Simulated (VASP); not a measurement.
A cell of ZrS₂ (1T layered) near equilibrium:

```xyz
3
Lattice="1.8432 -3.1924 0.0000 1.8432 3.1924 0.0000 0.0000 0.0000 6.3408" Properties=species:S:1:pos:R:3 pbc="T T T"
Zr     3.6863     0.0000     0.0000
S      1.8432     1.0642     1.4481
S      1.8432    -1.0642     4.8927
```

All values below come from PBE GGA, VASP's PBE PAW potentials (set 64) (plane waves; VASP 6.6.1).

Without a dispersion term in the relaxation, distances and binding between the weakly bound layers, chains or molecules are unreliable, and so is what depends on them.

```
run               ΔE (meV/atom)   σxx   σyy   σzz  largest shear component, with its sign (GPa)  largest force (eV/Å)  gap (eV)
----------------  -------------  ----  ----  ----  --------------------------------------------  --------------------  --------
as it is                    0.0  0.02  0.02  0.15                                          0.00                 0.017      1.10
after one change           12.4  5.37  1.65  2.10                                          0.75                 0.310      0.87
```
Stress is in GPa, positive when the cell is compressed; gaps are those on the k-mesh, and 0.00 means metallic.

Task: What was changed between the two runs?
A. atom 3 (S) moved by 0.150 Å along y
B. uniaxial strain of -2.0 % along y
C. uniaxial strain of -3.0 % along x
D. atom 3 (S) moved by -0.100 Å along y

Result: C, uniaxial strain of -3.0 % along x

The compound is ZrS2 in the 1T layered structure.
